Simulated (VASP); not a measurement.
Consider the following.

```
Bi
1.0
    3.88698    -2.20148    -0.04791
    3.88698     2.20148    -0.04791
    2.68473     0.00000     3.57066
Bi
2
Direct
  0.24116   0.24116   0.24116
  0.75884   0.75884   0.75884
```

Calculation: LDA (Ceperley-Alder, Perdew-Zunger), VASP's LDA PAW potentials (set 64) (plane waves; VASP). Settings: 500 eV cut-off, 10×10×10 Γ-centred mesh, first-order Methfessel-Paxton smearing of 0.10 eV, potentials Bi_d.

Q: The ions, cell shape and volume at an external pressure of 5.0 GPa are relaxed. Predict the relaxed structure.

A: 
```
Bi
1.0
    3.87934    -2.19864    -0.04872
    3.87934     2.19864    -0.04872
    2.67864     0.00000     3.56519
Bi
2
Direct
  0.24112   0.24112   0.24112
  0.75888   0.75888   0.75888
```
Space group R-3m (166), at a tolerance of 0.03 Å.

Q: How do energy and volume change from the first to the last step?

A: The energy (σ→0) changes by +4.3 meV/atom and the volume by -0.5 %, in 3 ionic steps.

```json
[
 {"step": "1", "E(σ→0) (eV)": "-9.0559", "max force (eV/Å)": "0.018", "pressure (GPa)": "4.66", "volume (Å³)": "61.68"},
 {"step": "2", "E(σ→0) (eV)": "-9.0376", "max force (eV/Å)": "0.022", "pressure (GPa)": "5.41", "volume (Å³)": "61.09"},
 {"step": "3", "E(σ→0) (eV)": "-9.0474", "max force (eV/Å)": "0.001", "pressure (GPa)": "5.01", "volume (Å³)": "61.39"}
]
```

The compound is Bi in the a7 structure. This run relaxes it under an external pressure of 5 GPa, where real bismuth has already transformed to other high-pressure phases, so the a7 cell is hypothetical here. The starting cell was already compressed (4.66 GPa at the first step), so the small changes in energy and volume aren't the full compression from zero pressure. Spin–orbit coupling was left out. Symmetry was kept, so distortions that lower it aren't found.
